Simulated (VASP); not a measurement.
Level of theory: LDA (Ceperley-Alder, Perdew-Zunger), VASP's LDA PAW potentials (set 64) (plane waves; VASP).

VASP input:

File KPOINTS:
```
Automatic mesh
0
gamma
9 9 9
```

POSCAR:
```
Mg2Ge
1
    0.0000000000     2.8491983984     2.8491983984
    2.8491983984    -0.0000000000     2.8491983984
    2.8491983984     2.8491983984    -0.0000000000
Mg Ge
2 1
Direct
  0.2500000000   0.2500000000   0.2500000000
  0.7500000000   0.7500000000   0.7500000000
  0.0000000000   0.0000000000   0.0000000000
```

INCAR:
```
SYSTEM = Mg2Ge
PREC = Accurate; ENCUT = 500; LREAL = .FALSE.
LASPH = .TRUE.
EDIFF = 1E-6; NELM = 100; ALGO = Normal
LMAXMIX = 4
ISMEAR = 1; SIGMA = 0.1
IBRION = 2; NSW = 40; ISIF = 3
EDIFFG = -0.02; PSTRESS = 300
LWAVE = .FALSE.; LCHARG = .FALSE.
```

POTCAR, in this order: Mg Ge_d (LDA.64 set). Program: vasp_std.

Question: What will the output report for the number of irreducible k-points (NKPTS), largest plane-wave count, number of space-group operations, FFT grid (NGX, NGY, NGZ)?

Answer: 
```json
{
 "number of irreducible k-points (NKPTS)": "35",
 "largest_plane_wave_count": "1211",
 "number_of_space_group_operations": "48",
 "FFT grid (NGX, NGY, NGZ)": "30 × 30 × 30"
}
```

The compound is Mg2Ge in the antifluorite structure. This run relaxes it under an external pressure of 30 GPa. Symmetry was kept, so distortions that lower it aren't found.
